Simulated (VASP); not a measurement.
# CaMg15O16 (a cell with a defect) in VASP: a series of runs

The runs below take CaMg15O16 (a cell with a defect) through single point, with PBE, HSE06.

All numbers are computed with VASP 6.6.1; they aren't measurements. Logs are shortened: lines on timing, memory, paths and dates and some standing lists are left out, and cuts for length are marked.

## 1. The cell of the first run

The cell holds a defect, 32 atoms: a = 7.304 Å, b = 7.304 Å, c = 7.304 Å, α = 109.47°, β = 109.47°, γ = 109.47°.

## 2. Single point, PBE

INCAR

```
SYSTEM = CaMg15O16
PREC = Accurate ; ENCUT = 520
EDIFF = 1E-6 ; ISMEAR = 0
SIGMA = 0.01 ; LREAL = Auto
LASPH = .True. ; NELM = 80
ALGO = Normal ; ISIF = 2
LWAVE = .False. ; LCHARG = .True.
GGA = PE ; LELF = .True.
LVHAR = .True. ; NBANDS = 90
LUSENCCL = .False.
```

KPOINTS

```
Automatic mesh
0
Gamma
  2 2 2
  0 0 0
```

POSCAR

```
CaMg15O16
1.0
   -4.2170000000      4.2170000000      4.2170000000
    4.2170000000     -4.2170000000      4.2170000000
    4.2170000000      4.2170000000     -4.2170000000
Ca Mg O
1 15 16
Direct
    0.0000000000      0.0000000000      0.0000000000
    0.2525734783      0.2525734783      0.5051469565
    0.5000000000      0.5000000000      0.0000000000
    0.7474265217      0.7474265217      0.4948530435
    0.2525734783      0.5051469565      0.2525734783
    0.4948530435      0.7474265217      0.7474265217
    0.7474265217      0.0000000000      0.2525734783
    0.0000000000      0.2525734783      0.7474265217
    0.5000000000      0.0000000000      0.5000000000
    0.7474265217      0.2525734783      0.0000000000
    0.0000000000      0.5000000000      0.5000000000
    0.2525734783      0.7474265217      0.0000000000
    0.7474265217      0.4948530435      0.7474265217
    0.0000000000      0.7474265217      0.2525734783
    0.2525734783      0.0000000000      0.7474265217
    0.5051469565      0.2525734783      0.2525734783
    0.5000000000      0.5000000000      0.5000000000
    0.7381837297      0.7381837297      0.0000000000
    0.0000000000      0.0000000000      0.5000000000
    0.2618162703      0.2618162703      0.0000000000
    0.7381837297      0.0000000000      0.7381837297
    0.0000000000      0.2618162703      0.2618162703
    0.2500000000      0.5000000000      0.7500000000
    0.5000000000      0.7500000000      0.2500000000
    0.0000000000      0.5000000000      0.0000000000
    0.2500000000      0.7500000000      0.5000000000
    0.5000000000      0.0000000000      0.0000000000
    0.7500000000      0.2500000000      0.5000000000
    0.2618162703      0.0000000000      0.2618162703
    0.5000000000      0.2500000000      0.7500000000
    0.7500000000      0.5000000000      0.2500000000
    0.0000000000      0.7381837297      0.7381837297
```

Potentials or basis: VASP PAW PBE potentials, release 64 (Ca_sv, Mg, O).

Launch:

```console
> cat potpaw_PBE.64/Ca_sv/POTCAR potpaw_PBE.64/Mg/POTCAR potpaw_PBE.64/O/POTCAR > POTCAR
> mpirun -np 1 vasp_std > vasp.out
```

OUTCAR:

```text
SYSTEM = CaMg15O16
   PREC = Accurate
   ENCUT = 520
   EDIFF = 1E-6
   ISMEAR = 0
   LREAL = Auto
   LASPH = .True.
   NELM = 80
   ISIF = 2
   GGA = PE

 ion  position               nearest neighbor table
   1  0.000  0.000  0.000-  18 2.21  20 2.21  21 2.21  22 2.21  29 2.21  32 2.21  16 3.01   5 3.01
                             2 3.01   4 3.01  13 3.01   6 3.01  12 3.01  14 3.01  15 3.01   7 3.01
   2  0.253  0.253  0.505-  23 2.09  30 2.09  17 2.11  19 2.11  29 2.13  22 2.13   3 2.95   6 2.95
                            13 2.95   8 2.95  15 2.95   9 2.98  11 2.98   5 3.01  16 3.01   1 3.01
   3  0.500  0.500  0.000-  18 2.01  20 2.01  23 2.11  24 2.11  30 2.11  31 2.11  10 2.95  12 2.95
                             2 2.95   4 2.95  13 2.98  16 2.98   5 2.98   6 2.98  14 2.98   7 2.98
   4  0.747  0.747  0.495-  24 2.09  31 2.09  17 2.11  19 2.11  21 2.13  32 2.13   3 2.95   5 2.95
                            16 2.95  14 2.95   7 2.95   9 2.98  11 2.98   6 3.01  13 3.01   1 3.01
   5  0.253  0.505  0.253-  26 2.09  24 2.09  17 2.11  25 2.11  22 2.13  20 2.13   9 2.95   6 2.95
                             4 2.95  12 2.95  14 2.95   3 2.98  11 2.98   2 3.01  16 3.01   1 3.01
   6  0.495  0.747  0.747-  26 2.09  23 2.09  17 2.11  27 2.11  21 2.13  18 2.13  11 2.95   5 2.95
                             2 2.95  12 2.95  15 2.95   9 2.98   3 2.98  13 3.01   4 3.01   1 3.01
   7  0.747  0.000  0.253-  24 2.09  28 2.09  27 2.11  19 2.11  18 2.13  22 2.13   9 2.95   8 2.95
                            12 2.95   4 2.95  16 2.95  11 2.98   3 2.98  10 3.01   1 3.01   2 3.01
   8  0.000  0.253  0.747-  23 2.09  28 2.09  25 2.11  19 2.11  20 2.13  21 2.13  11 2.95   7 2.95
                            12 2.95   2 2.95  13 2.95   3 2.98   9 2.98  15 3.01   1 3.01   5 3.01
   9  0.500  0.000  0.500-  21 2.01  29 2.01  26 2.11  28 2.11  24 2.11  30 2.11   7 2.95  15 2.95
[... 17 lines left out ...]
  19  0.000  0.000  0.500-   7 2.11   8 2.11  14 2.11  15 2.11   2 2.11   4 2.11
  20  0.262  0.262  0.000-   3 2.01   5 2.13  16 2.13  15 2.13   8 2.13   1 2.21
  21  0.738  0.000  0.738-   9 2.01   6 2.13   4 2.13  10 2.13   8 2.13   1 2.21
  22  0.000  0.262  0.262-  11 2.01   5 2.13   2 2.13  10 2.13   7 2.13   1 2.21
[... 8 lines left out ...]
  31  0.750  0.500  0.250-  14 2.09  10 2.09   4 2.09  16 2.09   3 2.11  11 2.11
  32  0.000  0.738  0.738-  11 2.01   4 2.13  13 2.13  12 2.13  15 2.13   1 2.21

  LATTYP: Found a body centered cubic cell.
 ALAT       =     8.4340000000

  Lattice vectors:

 A1 = (  -4.2170000000,   4.2170000000,   4.2170000000)
 A2 = (   4.2170000000,  -4.2170000000,   4.2170000000)
 A3 = (   4.2170000000,   4.2170000000,  -4.2170000000)

Analysis of symmetry for initial positions (statically):
=====================================================================
 Subroutine PRICEL returns:
 Original cell was already a primitive cell.

 Routine SETGRP: Setting up the symmetry group for a
 body centered cubic supercell.

 Subroutine GETGRP returns: Found 48 space group operations
 (whereof 48 operations were pure point group operations)
[... 169 lines left out ...]
   ISMEAR =     0;   SIGMA  =   0.01  broadening in eV -4-tet -1-fermi 0-gaus
   EFERMI_NEDOS =   21; number of points for ismear=-14 and -15
   IALGO  =     38    algorithm
   IMIX   =      4    mixing-type and parameters
     AMIX     =   0.40;   BMIX     =  1.00
     AMIX_MAG =   1.60;   BMIX_MAG =  1.00
  volume/ion in A,a.u.               =       9.37        63.26
  Fermi-wavevector in a.u.,A,eV,Ry     =   1.257663  2.376638 21.520548  1.581716
  Thomas-Fermi vector in A             =   2.391311
   LORBIT       =      0    0 simple, 1 ext, 2 COOP (PROOUT), +10 PAW based schemes
   GGA     = PE    functional components
   LHFCALC =     F    Hartree Fock is set to
   AEXX    =    0.0000 exact exchange contribution
   IVDW    =     0    specifies the selected vdW correction
   LEPSILON=     F    determine dielectric tensor
   LRPA    =     F    only Hartree local field effects (RPA)
 non-spin polarized calculation
 Gauss-broadening in eV      SIGMA  =   0.01
  energy-cutoff  :      520.00
  volume of cell :      299.97
 maximum number of plane-waves:      8128
   NGX = 27   NGY = 27   NGZ = 27

 number of electron     136.0000044 magnetization

 Free energy of the ion-electron system (eV)
  ---------------------------------------------------
  ext. energy  EPLUGINS =         0.00000000
  ---------------------------------------------------
  free energy    TOTEN  =      -190.11596180 eV

  energy without entropy =     -190.11596180  energy(sigma->0) =     -190.11596180

 E-fermi :   3.4577     XC(G=0): -11.1577

 val. band max:        3.3101374065   @ k =   0.0000   0.0000   0.0000
 cond. band min:       8.1341803811   @ k =   0.0000   0.0000   0.0000
 fundamental gap:      4.8240429747
 Fermi energy:         3.4577474334

 k-point     1 :       0.0000    0.0000    0.0000
  band No.  band energies     occupation
      1     -33.0943      2.00000
      2     -14.9654      2.00000
      3     -14.9654      2.00000
      4     -14.9654      2.00000
      5     -13.9360      2.00000
      6     -12.8397      2.00000
[... 238 lines left out ...]
     79      11.5452      0.00000
     80      11.5452      0.00000
 [bands above 80 left out]

------------------------ aborting loop because EDIFF is reached ----------------------------------------

  FORCE on cell =-STRESS in cart. coord.  units (eV):
  Direction    XX          YY          ZZ          XY          YZ          ZX
  --------------------------------------------------------------------------------------
  -------------------------------------------------------------------------------------
  Total       16.4032582     16.4032582     16.4032582     -0.0000000      0.0000000     -0.0000000
  in kB       87.6132740     87.6132740     87.6132740     -0.0000000      0.0000000     -0.0000000
  external PRESSURE =      87.6132740 kB  Pullay stress =       0.0000000 kB

 VOLUME and BASIS-vectors are now :
 -----------------------------------------------------------------------------
  energy-cutoff  :      520.00
  volume of cell :      299.97
      direct lattice vectors                 reciprocal lattice vectors
    -4.217000000  4.217000000  4.217000000     0.000000000  0.118567702  0.118567702
     4.217000000 -4.217000000  4.217000000     0.118567702  0.000000000  0.118567702
     4.217000000  4.217000000 -4.217000000     0.118567702  0.118567702  0.000000000

 POSITION                                       TOTAL-FORCE (eV/Angst)
 -----------------------------------------------------------------------------------
      0.00000      0.00000      0.00000         0.000000     -0.000000      0.000000
      2.13020      2.13020      0.00000         0.005683      0.005683      0.000000
      0.00000      0.00000      4.21700         0.000000     -0.000000      0.000000
      2.08680      2.08680      4.21700        -0.005683     -0.005683      0.000000
      2.13020      0.00000      2.13020         0.005683     -0.000000      0.005683
      4.21700      2.08680      2.08680        -0.000000     -0.005683     -0.005683
[... 24 lines left out ...]
     -0.00000      2.10850      4.21700         0.000000     -0.000000      0.000000
      6.22584      0.00000      0.00000        -0.063303     -0.000000      0.000000
 -----------------------------------------------------------------------------------
    total drift:                                0.000000      0.000000     -0.000000

  FREE ENERGIE OF THE ION-ELECTRON SYSTEM (eV)
  ---------------------------------------------------
  free  energy   TOTEN  =      -190.1159617991 eV

  energy  without entropy=     -190.1159617991  energy(sigma->0) =     -190.11596180
```

stdout:

```text
Offloading initialized ...    1 GPUs detected
 POSCAR found type information on POSCAR CaMgO
 POSCAR found :  3 types and      32 ions
 scaLAPACK will be used selectively (only on CPU)
 LDA part: xc-table for (Slater+PW92), standard interpolation
 POSCAR, INCAR and KPOINTS ok, starting setup
 FFT: planning ... GRIDC
 FFT: planning ... GRID_SOFT
 FFT: planning ... GRID
 WAVECAR not read
 entering main loop
```

It took 71 s on 1 × NVIDIA H100 80GB with 1 thread of AMD EPYC 7R13 (Zen 3), shared host; peak memory 1.4 GiB.

What came out:

* Free energy: -190.1160 eV
* Pressure: 8.8 GPa
* Largest force: 0.063 eV/Å
* Band gap on the k mesh: 4.82 eV

Forces in eV/Å, atoms in the order of the input:
```
Ca   0.000  0.000  0.000
Mg   0.006  0.006  0.000
Mg   0.000  0.000  0.000
Mg  -0.006 -0.006  0.000
Mg   0.006  0.000  0.006
Mg   0.000 -0.006 -0.006
Mg   0.006  0.000 -0.006
Mg   0.000 -0.006  0.006
Mg   0.000  0.000  0.000
Mg   0.006 -0.006  0.000
Mg   0.000  0.000  0.000
Mg  -0.006  0.006  0.000
Mg  -0.006  0.000 -0.006
Mg   0.000  0.006 -0.006
Mg  -0.006  0.000  0.006
Mg   0.000  0.006  0.006
O    0.000  0.000  0.000
O    0.000  0.000 -0.063
O    0.000  0.000  0.000
O    0.000  0.000  0.063
O    0.000 -0.063  0.000
O    0.063  0.000  0.000
O    0.000  0.000  0.000
O    0.000  0.000  0.000
O    0.000  0.000  0.000
O    0.000  0.000  0.000
O    0.000  0.000  0.000
O    0.000  0.000  0.000
O    0.000  0.063  0.000
O    0.000  0.000  0.000
O    0.000  0.000  0.000
O   -0.063  0.000  0.000
```

Levels at points of the mesh, in eV from the valence-band top:
```csv
k point,band 65,band 66,band 67,band 68,band 69,band 70,band 71,band 72
"(0.00, 0.00, 0.00)",-0.59,0.00,0.00,0.00,4.82,7.16,7.16,7.16
"(0.50, 0.00, 0.00)",-0.51,-0.46,-0.25,-0.20,6.77,6.81,7.35,7.36
"(0.50, 0.50, 0.50)",-0.67,-0.55,-0.55,-0.55,7.61,7.61,7.61,7.77
```

Caveat: the k points lie up to 0.53 Å⁻¹ apart.

## 3. Single point, HSE06

POSCAR is that of step 2.

INCAR.step1

```
ALGO = Normal ; EDIFF = 1E-5
ENCUT = 520 ; GGA = PE
ISIF = 2 ; ISMEAR = 0
LASPH = T ; LCHARG = F
LREAL = Auto ; LUSENCCL = F
LWAVE = T ; NBANDS = 90
NELM = 60 ; PREC = Accurate
SIGMA = 0.01
```

INCAR.step2

```
ALGO = Normal ; EDIFF = 1E-6
ENCUT = 520 ; GGA = PE
HFSCREEN = 0.2079 ; ISIF = 2
ISMEAR = 0 ; ISTART = 1
LASPH = T ; LCHARG = F
LHFCALC = T ; LREAL = Auto
LUSENCCL = F ; LWAVE = F
NBANDS = 90 ; NELM = 60
PREC = Accurate ; PRECFOCK = Fast
SIGMA = 0.01
```

KPOINTS

```
k-points
0
Gamma
  2 2 2
```

Potentials or basis: VASP PAW PBE potentials, release 64 (Ca_sv, Mg, O).

Launch:

```console
> cat potpaw_PBE.64/Ca_sv/POTCAR potpaw_PBE.64/Mg/POTCAR potpaw_PBE.64/O/POTCAR > POTCAR
> cp INCAR.step1 INCAR
> mpirun -np 1 vasp_std > vasp.out
> cp INCAR.step2 INCAR
> mpirun -np 1 vasp_std > vasp.out
```

Wall time 11 min (1 × NVIDIA H100 80GB with 1 thread of AMD EPYC 7R13 (Zen 3), shared host); peak memory 1.4 GiB.

Results (log left out):

```
Free energy            : -226.9136 eV
Pressure               : 3.5 GPa
Largest force          : 0.083 eV/Å
Band gap on the k mesh : 6.54 eV
```

Forces in eV/Å, atoms in the order of the input:
```
Ca   0.000  0.000  0.000
Mg   0.032  0.032  0.000
Mg   0.000  0.000  0.000
Mg  -0.032 -0.032  0.000
Mg   0.032  0.000  0.032
Mg   0.000 -0.032 -0.032
Mg   0.032  0.000 -0.032
Mg   0.000 -0.032  0.032
Mg   0.000  0.000  0.000
Mg   0.032 -0.032  0.000
Mg   0.000  0.000  0.000
Mg  -0.032  0.032  0.000
Mg  -0.032  0.000 -0.032
Mg   0.000  0.032 -0.032
Mg  -0.032  0.000  0.032
Mg   0.000  0.032  0.032
O    0.000  0.000  0.000
O    0.000  0.000 -0.083
O    0.000  0.000  0.000
O    0.000  0.000  0.083
O    0.000 -0.083  0.000
O    0.083  0.000  0.000
O    0.000  0.000  0.000
O    0.000  0.000  0.000
O    0.000  0.000  0.000
O    0.000  0.000  0.000
O    0.000  0.000  0.000
O    0.000  0.000  0.000
O    0.000  0.083  0.000
O    0.000  0.000  0.000
O    0.000  0.000  0.000
O   -0.083  0.000  0.000
```

Levels at points of the mesh, in eV from the valence-band top:
| k point | band 66 | band 67 | band 68 | band 69 | band 70 | band 71 |
| --- | --- | --- | --- | --- | --- | --- |
| (0.00, 0.00, 0.00) | 0.00 | 0.00 | 0.00 | 6.54 | 9.06 | 9.06 |
| (0.50, 0.00, 0.00) | -0.51 | -0.26 | -0.22 | 8.56 | 8.61 | 9.29 |
| (0.50, 0.50, 0.50) | -0.63 | -0.63 | -0.63 | 9.54 | 9.62 | 9.62 |

Caveat: the k points lie up to 0.53 Å⁻¹ apart; the PAW data sets were made with another functional, which shifts forces and pressure a little.
